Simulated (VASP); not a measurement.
Calculation: PBEsol GGA, VASP's PBE PAW potentials (set 64) (plane waves; VASP).

The input files of a VASP run:

**INCAR**
```
SYSTEM=Li2Se
PREC=Accurate; ENCUT=520; LREAL=.False.
LASPH=.True.; ICHARG=11
EDIFF=1E-7; NELM=100; ALGO=Normal
LMAXMIX=4
ISMEAR=0; SIGMA=0.05
GGA=PS
LWAVE=.False.; LCHARG=.False.; LORBIT=11
```

File KPOINTS:
```
k-points along high-symmetry lines
15
Line-mode
Reciprocal
  0.000000   0.000000   0.000000 ! GAMMA
  0.500000   0.000000   0.500000 ! X

  0.500000   0.000000   0.500000 ! X
  0.625000   0.250000   0.625000 ! U

  0.375000   0.375000   0.750000 ! K
  0.000000   0.000000   0.000000 ! GAMMA

  0.000000   0.000000   0.000000 ! GAMMA
  0.500000   0.500000   0.500000 ! L

  0.500000   0.500000   0.500000 ! L
  0.500000   0.250000   0.750000 ! W

  0.500000   0.250000   0.750000 ! W
  0.500000   0.000000   0.500000 ! X
```

### POSCAR
```
Li2Se
1
    0.0000000000     2.9789826001     2.9789826001
    2.9789826001     0.0000000000     2.9789826001
    2.9789826001     2.9789826001     0.0000000000
Li Se
2 1
Direct
  0.2500000000   0.2500000000   0.2500000000
  0.7500000000   0.7500000000   0.7500000000
  1.0000000000   1.0000000000   1.0000000000
```

POTCAR, in this order: Li_sv Se (PBE.64 set). Program: vasp_std. Read from the step before: CHGCAR.

Output of the run:

**OSZICAR**
```
       N       E                     dE             d eps       ncg     rms          rms(c)
DAV:   1     0.370295261650E+02    0.37030E+02   -0.57649E+03  1800   0.117E+03
DAV:   2    -0.548231203444E+01   -0.42512E+02   -0.40474E+02  2314   0.188E+02
DAV:   3    -0.106972651547E+02   -0.52150E+01   -0.52024E+01  3208   0.522E+01
DAV:   4    -0.108999671103E+02   -0.20270E+00   -0.20261E+00  2442   0.109E+01
DAV:   5    -0.109042929850E+02   -0.43259E-02   -0.43255E-02  2756   0.148E+00
DAV:   6    -0.109043549037E+02   -0.61919E-04   -0.61919E-04  2500   0.147E-01
DAV:   7    -0.109043564763E+02   -0.15726E-05   -0.15726E-05  2926   0.182E-02
DAV:   8    -0.109043565160E+02   -0.39663E-07   -0.39690E-07  2382   0.207E-03
   1 F= -.10904357E+02 E0= -.10904357E+02  d E =-.618674E-15
```

File OUTCAR:
```
 val. band max:        1.0547512927   @ k =   0.0000   0.0000   0.0000

 cond. band min:       3.8678509079   @ k =   0.5000   0.0000   0.5000



 k-point     1 :       0.0000    0.0000    0.0000
  band No.  band energies     occupation
      1     -42.9373      2.00000
      2     -42.9086      2.00000
      3     -10.4158      2.00000
      4       1.0548      2.00000
      5       1.0548      2.00000
      6       1.0548      2.00000
      7       4.3979      0.00000
      8       6.6304      0.00000
      9       6.6304      0.00000
     10       6.6304      0.00000

 k-point     2 :       0.0357    0.0000    0.0357
  band No.  band energies     occupation
      1     -42.9372      2.00000
      2     -42.9088      2.00000
      3     -10.4101      2.00000
      4       0.9944      2.00000
      5       1.0276      2.00000
      6       1.0276      2.00000
      7       4.4710      0.00000
      8       6.6380      0.00000
      9       6.6767      0.00000
     10       6.6767      0.00000

 k-point     3 :       0.0714    0.0000    0.0714
  band No.  band energies     occupation
      1     -42.9367      2.00000
      2     -42.9091      2.00000
      3     -10.3932      2.00000
      4       0.8308      2.00000
      5       0.9498      2.00000
      6       0.9498      2.00000
      7       4.6676      0.00000
      8       6.6604      0.00000
      9       6.8120      0.00000
     10       6.8120      0.00000

 k-point     4 :       0.1071    0.0000    0.1071
  band No.  band energies     occupation
      1     -42.9361      2.00000
      2     -42.9097      2.00000
      3     -10.3657      2.00000
      4       0.6005      2.00000
      5       0.8307      2.00000
      6       0.8307      2.00000
      7       4.9309      0.00000
      8       6.6965      0.00000
      9       7.0264      0.00000
     10       7.0264      0.00000

 k-point     5 :       0.1429    0.0000    0.1429
  band No.  band energies     occupation
...
```

The density is held fixed in this step, so its total energy and stress have no physical meaning.

The compound is Li2Se in the antifluorite structure. It was relaxed first.
